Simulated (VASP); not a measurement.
WSe2 (relaxed from the layer:2H-MoS2 structure): the band gap from VASP (plane waves, PAW) at several levels of theory. Gaps are without spin-orbit coupling. Each level names its cell: its own relaxed one, PBE's, or the starting one. A gap is the smallest over the k-mesh and a band path; hybrids may have named points in place of the path, and GW has the mesh alone. The cell holds a wide vacuum, so values per volume refer to the whole cell.

```json
[
 {"level": "r2SCAN (own relaxed cell)", "band gap (eV)": "1.63"},
 {"level": "HSE06 (PBE's cell)", "band gap (eV)": "2.02"}
]
```

The cell of the r2SCAN (own relaxed cell) run:

```cif
data_Se2W
_chemical_formula_sum 'W1 Se2'
_space_group_name_H-M_alt 'P 1'
_space_group_IT_number 1
_cell_length_a 3.31834
_cell_length_b 3.31834
_cell_length_c 19.68119
_cell_angle_alpha 90.000
_cell_angle_beta 90.000
_cell_angle_gamma 120.000
loop_
_space_group_symop_operation_xyz
  'x, y, z'
loop_
_atom_site_label
_atom_site_type_symbol
_atom_site_fract_x
_atom_site_fract_y
_atom_site_fract_z
_atom_site_occupancy
W1 W 0.66667 0.33333 0.50000 1
Se1 Se 0.33333 0.66667 0.41550 1
Se2 Se 0.33333 0.66667 0.58450 1
```

Only levels that ran to the end are used. Left out are those held back, those with too coarse a band path, GW runs whose mesh misses a band edge, hybrids' fits of cells that aren't cubic and levels without matching references; a question may draw on a part of the rest.

The cell is a sheet or thin cut with vacuum, built from a generated structure.
